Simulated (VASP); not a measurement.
# KTlIF: structure and properties in VASP, part 3 of 6

Wanted: the relaxed cell of KTlIF and its properties. The cell is invented: it takes the structure of a Materials Project entry for KNaICl (space group 123 there), with some of its atoms replaced by other elements, volume scaled by an estimate. It may not be a known or stable phase.

VASP 6.6.1, plane waves and PAW; the level of theory is named at each step.

So far, gap on the k-mesh (eV): step 2 (rough relaxation of the start cell) 2.70; step 3 (relaxing cell and atoms (revPBE)) 3.10. The relaxed cell has a = 4.822, c = 6.822 Å (conventional setting).

**5. Bands along the symmetry lines (revPBE)**

Level of this step: revPBE; plane waves and PAW (Tl_d, I, K_sv, F); invented cell (VASP).

The mesh alone shows little of the dispersion and can miss band extrema, so KPOINTS_OPT adds a path through the symmetry points after the self-consistent cycle.

File INCAR:

```
SYSTEM = KTlIF
PREC = Accurate
ENCUT = 520
EDIFF = 1E-06
NELM = 100
ISMEAR = -1
SIGMA = 0.05
LREAL = .FALSE.
ALGO = Normal
GGA = RE
NBANDS = 32
LORBIT = 11
LWAVE = .FALSE.
LCHARG = .FALSE.
KPAR = 2
```

File POSCAR:

```
KTlIF
1.0
    4.8223731690      0.0000000000      0.0000000000
    0.0000000000      4.8223731690      0.0000000000
    0.0000000000      0.0000000000      6.8215966159
Tl I K F
1 1 1 1
Direct
    0.0000000000      0.0000000000      0.0000000000
    0.5000000000      0.5000000000      0.0000000000
    0.5000000000      0.5000000000      0.5000000000
    0.0000000000      0.0000000000      0.5000000000
```

File KPOINTS:

```
Automatic mesh
0
Gamma
5 5 4
0 0 0
```

File KPOINTS_OPT:

```
Line mode
16
Line-mode
Reciprocal
  0.00000000   0.00000000   0.00000000 GAMMA
  0.00000000   0.50000000   0.00000000 X

  0.00000000   0.50000000   0.00000000 X
  0.50000000   0.50000000   0.00000000 M

  0.50000000   0.50000000   0.00000000 M
  0.00000000   0.00000000   0.00000000 GAMMA

  0.00000000   0.00000000   0.00000000 GAMMA
  0.00000000   0.00000000   0.50000000 Z

  0.00000000   0.00000000   0.50000000 Z
  0.00000000   0.50000000   0.50000000 R

  0.00000000   0.50000000   0.50000000 R
  0.50000000   0.50000000   0.50000000 A

  0.50000000   0.50000000   0.50000000 A
  0.00000000   0.00000000   0.50000000 Z

  0.00000000   0.50000000   0.00000000 X
  0.00000000   0.50000000   0.50000000 R

  0.50000000   0.50000000   0.00000000 M
  0.50000000   0.50000000   0.50000000 A
```

Potentials, in the order of the species: Tl_d, I, K_sv and F (PBE family, release 64).

Started as:

```console
mpirun -np 2 vasp_std
```

The log of the run:

```text
[... set-up lines as in an earlier step ...]
 entering main loop
       N       E                     dE             d eps       ncg     rms          rms(c)
DAV:   1     0.222652869382E+03    0.22265E+03   -0.16123E+04  1152   0.956E+02
DAV:   2     0.154197209120E+01   -0.22111E+03   -0.21246E+03  1344   0.250E+02
DAV:   3    -0.134562269505E+02   -0.14998E+02   -0.14913E+02  1680   0.555E+01
DAV:   4    -0.138456922198E+02   -0.38947E+00   -0.38836E+00  1664   0.691E+00
DAV:   5    -0.138560012283E+02   -0.10309E-01   -0.10309E-01  1584   0.889E-01    0.751E+00
DAV:   6    -0.118354781496E+02    0.20205E+01   -0.63109E+00  1344   0.829E+00    0.349E+00
DAV:   7    -0.117232971069E+02    0.11218E+00   -0.22279E-01  1320   0.201E+00    0.215E+00
DAV:   8    -0.116659237693E+02    0.57373E-01   -0.17431E-01  1248   0.223E+00    0.346E-01
DAV:   9    -0.116739759930E+02   -0.80522E-02   -0.26943E-02  1464   0.643E-01    0.233E-01
DAV:  10    -0.116771265341E+02   -0.31505E-02   -0.27992E-03  1280   0.254E-01    0.111E-01
DAV:  11    -0.116780330681E+02   -0.90653E-03   -0.22258E-03  1304   0.205E-01    0.498E-02
DAV:  12    -0.116780514126E+02   -0.18344E-04   -0.35464E-04  1472   0.694E-02    0.246E-02
DAV:  13    -0.116780576339E+02   -0.62214E-05   -0.43401E-05  1336   0.256E-02    0.682E-03
DAV:  14    -0.116780624473E+02   -0.48133E-05   -0.12493E-05  1344   0.155E-02    0.738E-03
DAV:  15    -0.116780628059E+02   -0.35865E-06   -0.18883E-06  1344   0.534E-03
   1 F= -.11678063E+02 E0= -.11678063E+02  d E =-.193368E-10
 Start KPOINTS_OPT (optional k-point list driver)
k-point batch [1-18\144]
       N       E                     dE             ncg
DAV:   1    -0.160967077532E+04   -0.93350E+04     1160
DAV:   2    -0.546281118012E+04   -0.38531E+04     1360
DAV:   3    -0.573376017271E+04   -0.27095E+03     1696
DAV:   4    -0.574038676132E+04   -0.66266E+01     1768
DAV:   5    -0.574061834209E+04   -0.23158E+00     1576
DAV:   6    -0.574062126693E+04   -0.29248E-02     1544
DAV:   7    -0.574062135560E+04   -0.88669E-04     1672
DAV:   8    -0.574062135689E+04   -0.12907E-05     1144
DAV:   9    -0.574062135696E+04   -0.68965E-07      992
[...]
k-point batch [127-144\144]
       N       E                     dE             ncg
DAV:   1    -0.180921666323E+04   -0.20706E+05     1168
DAV:   2    -0.554658596897E+04   -0.37374E+04     1368
DAV:   3    -0.580013344918E+04   -0.25355E+03     1760
DAV:   4    -0.580767624882E+04   -0.75428E+01     1688
DAV:   5    -0.580788819453E+04   -0.21195E+00     1608
DAV:   6    -0.580789068123E+04   -0.24867E-02     1592
DAV:   7    -0.580789075693E+04   -0.75699E-04     1616
DAV:   8    -0.580789075831E+04   -0.13788E-05     1280
DAV:   9    -0.580789075839E+04   -0.80609E-07      992
```

Run time: 2.7 min. Hardware: 2 MPI ranks of Intel Xeon Platinum 8259CL at 2.50GHz (Skylake/Cascade Lake), shared host; peak memory 0.7 GiB.

OUTCAR, selected parts (step 5):

```text
   k-points           NKPTS =     18   k-points in BZ     NKDIM =     18   number of bands    NBANDS=     32

   NELECT =      36.0000    total number of electrons

 E-fermi :   1.0829

 k-point     1 :       0.0000    0.0000    0.0000
  band No.  band energies     occupation
    ...
     14      -1.6861      2.00000
     15      -1.6861      2.00000
     16      -0.6791      2.00000
     17      -0.5818      2.00000
     18      -0.5818      2.00000
     19       4.3030      0.00000
     20       4.5344      0.00000
     21       5.6049      0.00000
     22       5.9679      0.00000
     23       5.9679      0.00000
    ...

  Total        0.0105131      0.0105131      0.0288134      0.0000000     -0.0000000     -0.0000000
  in kB        0.1061781      0.1061781      0.2910034      0.0000000     -0.0000000     -0.0000000
  external PRESSURE =       0.1677865 kB  Pullay stress =       0.0000000 kB

  FREE ENERGIE OF THE ION-ELECTRON SYSTEM (eV)
  ---------------------------------------------------
  free  energy   TOTEN  =       -11.6780628059 eV

  energy  without entropy=      -11.6780628059  energy(sigma->0) =      -11.67806281

[... 9 parts as in an earlier step ...]

[... 8 further parts left out ...]
```

Spin-orbit coupling is off here; with elements this heavy it splits and shifts levels by tenths of an eV or more.

Numbers from this step:

| Property | Result |
| --- | --- |
| bands | 32 |
| Fermi energy | 1.083 eV |
| pressure | 0.01678 GPa |
| least gap on mesh and path | 2.700 eV |
| least direct gap on mesh and path | 2.703 eV |
| valence top at k | 0, 0.5, 0.5 |
| conduction bottom at k | 0, 0.5, 0 |
| least direct gap at k | 0, 0.5, 0.5 |

Electronic bands along the path, in eV, zero at the valence-band top; v1 is the highest filled band, c1 the lowest empty one:

```csv
point,v4,v3,v2,v1,c1,c2,c3,c4
Γ,-1.78,-0.78,-0.68,-0.68,4.21,4.44,5.51,5.87
0.47 of the way,-1.06,-0.82,-0.73,-0.70,3.98,3.99,4.69,4.82
X,-0.91,-0.86,-0.72,-0.10,2.70,3.52,3.65,5.63
0.47 of the way,-1.32,-0.89,-0.80,-0.72,3.81,4.07,4.90,5.92
M,-1.49,-0.87,-0.75,-0.75,4.54,5.49,5.49,5.97
0.47 of the way,-0.86,-0.83,-0.72,-0.70,3.50,3.94,5.31,5.41
Γ,-1.78,-0.78,-0.68,-0.68,4.21,4.44,5.51,5.87
0.47 of the way,-1.79,-0.72,-0.68,-0.68,3.79,5.13,5.61,5.86
Z,-1.79,-0.69,-0.69,-0.62,3.46,5.78,5.85,5.85
0.53 of the way,-1.01,-0.75,-0.70,-0.50,3.24,3.83,4.46,6.21
R,-0.79,-0.75,-0.72,0.00,2.70,2.99,3.63,6.26
0.53 of the way,-1.60,-0.78,-0.75,-0.58,3.38,4.44,5.13,6.12
A,-1.77,-0.78,-0.78,-0.60,3.87,5.89,5.89,5.96
0.53 of the way,-0.83,-0.75,-0.73,-0.41,3.32,3.40,5.38,6.34
Z,-1.79,-0.69,-0.69,-0.62,3.46,5.78,5.85,5.85
jump to X,-0.91,-0.86,-0.72,-0.10,2.70,3.52,3.65,5.63
0.47 of the way,-0.84,-0.82,-0.72,-0.07,2.70,3.28,3.64,6.00
R,-0.79,-0.75,-0.72,0.00,2.70,2.99,3.63,6.26
jump to M,-1.49,-0.87,-0.75,-0.75,4.54,5.49,5.49,5.97
0.47 of the way,-1.62,-0.76,-0.76,-0.75,4.22,5.65,5.65,5.97
A,-1.77,-0.78,-0.78,-0.60,3.87,5.89,5.89,5.96
```

Of the projections kept (Tl, I, K, F), the largest for each band there; the rest of the weight can lie on other orbitals:

```csv
point,v4,v3,v2,v1,c1,c2,c3,c4
Γ,I 0.92,F 0.91,F 0.99,F 0.99,K 0.52,Tl 0.64,I 0.45,Tl 0.77
X,F 0.98,F 0.99,F 1.00,I 0.64,Tl 0.71,Tl 0.61,Tl 0.86,K 0.48
M,I 0.97,F 0.98,F 0.99,F 0.99,Tl 0.80,K 0.60,K 0.60,I 0.49
Γ,I 0.92,F 0.91,F 0.99,F 0.99,K 0.52,Tl 0.64,I 0.45,Tl 0.77
Z,I 0.93,F 1.00,F 1.00,F 0.96,Tl 0.58,I 0.63,Tl 0.77,Tl 0.77
R,F 0.96,F 0.87,F 1.00,I 0.50,Tl 0.76,Tl 0.86,Tl 0.88,K 0.50
```

The path lowers the gap by 0.39 eV against the mesh alone, so a band edge lies off the mesh.

**6. Total and projected DOS (revPBE)**

Here the states are counted by energy and projected on the atoms. The mesh is finer than in the run before.

INCAR, as its differences from that of step 5:

```diff
@@ -5,3 +5,3 @@
 NELM = 100
-ISMEAR = -1
+ISMEAR = -5
 SIGMA = 0.05
@@ -15 +15,2 @@
 KPAR = 2
+NEDOS = 2001
```

POSCAR is that of step 5.

File KPOINTS:

```
Automatic mesh
0
Gamma
7 7 5
0 0 0
```

Started as:

```console
mpirun -np 2 vasp_std
```

The log of the run:

```text
[... set-up lines as in an earlier step ...]
 entering main loop
       N       E                     dE             d eps       ncg     rms          rms(c)
DAV:   1     0.221019673461E+03    0.22102E+03   -0.16082E+04  1928   0.952E+02
DAV:   2     0.131871606613E+01   -0.21970E+03   -0.21276E+03  2232   0.250E+02
DAV:   3    -0.134882105079E+02   -0.14807E+02   -0.14730E+02  2832   0.555E+01
DAV:   4    -0.138445549721E+02   -0.35634E+00   -0.35516E+00  2784   0.684E+00
DAV:   5    -0.138553103092E+02   -0.10755E-01   -0.10755E-01  2608   0.838E-01    0.751E+00
DAV:   6    -0.118349605090E+02    0.20203E+01   -0.63307E+00  2240   0.830E+00    0.349E+00
DAV:   7    -0.117225321483E+02    0.11243E+00   -0.22120E-01  2264   0.202E+00    0.215E+00
DAV:   8    -0.116649941825E+02    0.57538E-01   -0.17071E-01  2200   0.225E+00    0.355E-01
DAV:   9    -0.116732416935E+02   -0.82475E-02   -0.28776E-02  2416   0.669E-01    0.233E-01
DAV:  10    -0.116762876973E+02   -0.30460E-02   -0.27218E-03  2232   0.247E-01    0.115E-01
DAV:  11    -0.116772781250E+02   -0.99043E-03   -0.24319E-03  2176   0.214E-01    0.495E-02
DAV:  12    -0.116772924186E+02   -0.14294E-04   -0.37228E-04  2440   0.718E-02    0.252E-02
DAV:  13    -0.116772981577E+02   -0.57391E-05   -0.46506E-05  2216   0.274E-02    0.670E-03
DAV:  14    -0.116773029568E+02   -0.47991E-05   -0.13617E-05  2232   0.162E-02    0.759E-03
DAV:  15    -0.116773032393E+02   -0.28251E-06   -0.16262E-06  2304   0.503E-03
   1 F= -.11677303E+02 E0= -.11677303E+02  d E =0.000000E+00
```

The job ended after 55 s (2 MPI ranks; peak memory 0.68 GiB).

OUTCAR, selected parts (step 6):

```text
   k-points           NKPTS =     30   k-points in BZ     NKDIM =     30   number of bands    NBANDS=     32

   NELECT =      36.0000    total number of electrons

 E-fermi :   0.0187

 k-point     1 :       0.0000    0.0000    0.0000
  band No.  band energies     occupation
    ...
     14      -1.6855      2.00000
     15      -1.6855      2.00000
     16      -0.6790      2.00000
     17      -0.5818      2.00000
     18      -0.5818      2.00000
     19       4.3031      0.00000
     20       4.5346      0.00000
     21       5.6054      0.00000
     22       5.9681      0.00000
     23       5.9681      0.00000
    ...

  Total        0.0172214      0.0172214      0.0266259      0.0000000     -0.0000000      0.0000000
  in kB        0.1739287      0.1739287      0.2689102      0.0000000     -0.0000000      0.0000000
  external PRESSURE =       0.2055892 kB  Pullay stress =       0.0000000 kB

  FREE ENERGIE OF THE ION-ELECTRON SYSTEM (eV)
  ---------------------------------------------------
  free  energy   TOTEN  =       -11.6773032393 eV

  energy  without entropy=      -11.6773032393  energy(sigma->0) =      -11.67730324

[... 7 parts as in an earlier step ...]

[... 10 further parts left out ...]
```

This step gave:

```
irreducible k-points           : 30
Fermi energy                   : 0.0187 eV
pressure                       : 0.02056 GPa
valence top at k               : 0.4286, 0, 0.4
conduction bottom at k         : 0.4286, 0, 0
least direct gap at k          : 0.4286, 0, 0.4
gap on the k-mesh              : 2.925 eV
least direct gap on the k-mesh : 2.932 eV
```

The density of states has structure finer than the step of the table below, so its rows give means over 1 eV, whole bins alone (the curve runs from -12.0 to 7.38 eV). Peaks (eV: height): total -11.6: 11.8, -10.2: 82.7, -0.7: 29.6; F p -0.7: 20.6; I p -1.7: 3.31, -0.5: 0.972; Tl p -1.8: 0.144, 3.5: 1.07, 5.5: 0.577, 6.0: 0.326; Tl s -4.6: 2.37, -0.5: 0.531.

States under -12.0 eV and over 7.4 eV are left out. Table of density of states by energy, zero at the valence-band top; means over each step; values in states/eV/cell:

```csv
energy (eV),total,F p,I p,Tl p,Tl s,I s,Tl d
-11,0.323,0,1.1e-5,5.1e-4,5.3e-4,0.216,0.0119
-10,9.99,2.1e-4,0.00477,2.2e-4,4.9e-4,0.0852,9.52
-9,0,0,0,0,0,0,0
-8,0,0,0,0,0,0,0
-7,0,0,0,0,0,0,0
-6,0,0,0,0,0,0,0
-5,1.39,0.00460,0.108,0.00148,0.681,0.0120,0.00380
-4,0.608,0.00255,0.0295,7.9e-4,0.328,0.0129,6.8e-4
-3,0.0668,1.2e-4,0.0260,0.00345,7.9e-5,2.2e-5,8.8e-5
-2,3.60,0.0337,1.60,0.0786,0.0321,0.00222,0.0143
-1,7.21,3.89,0.816,0.0401,0.139,0.00413,0.0178
0,1.12,0.381,0.240,0.00738,0.141,0.00161,0.00434
1,0,0,0,0,0,0,0
2,0,0,0,0,0,0,0
3,1.05,0.0158,0.0271,0.243,0.00331,0.0228,8.1e-4
4,2.85,0.0820,0.114,0.699,0.0137,0.0346,0.00462
5,1.92,0.0168,0.194,0.419,0.0114,0.0108,0.0103
6,2.85,0.0737,0.139,0.217,0.00566,0.00796,0.0270
```

The gap on this mesh is 2.93 eV, over the 2.70 eV of the band run, since this mesh misses a band edge. In the top eV of the valence band the largest shares in the PAW spheres are F p 59 % and I p 8 %. The rest lies in smaller channels or between the spheres.

[end of part 3 of 6]

[Lines on the potential files, build, host, timing and source positions are cut from VASP's logs without a mark.]

[Logs are printed without paths, hosts, clocks, repeated set-up lines and the standing remarks that a program may print on its own settings, such as how far it seeks lower states.]

[Hosts, paths, dates, database ids (printed as entryN), source tags and the programs' standing remarks are cut or masked in the printed files.]

[A measured line is paired with the nearest computed mode of its activity, which favours agreement.]

[In band tables of VASP the shares of atoms and orbitals are scaled to a sum of 1 inside the atoms' spheres.]
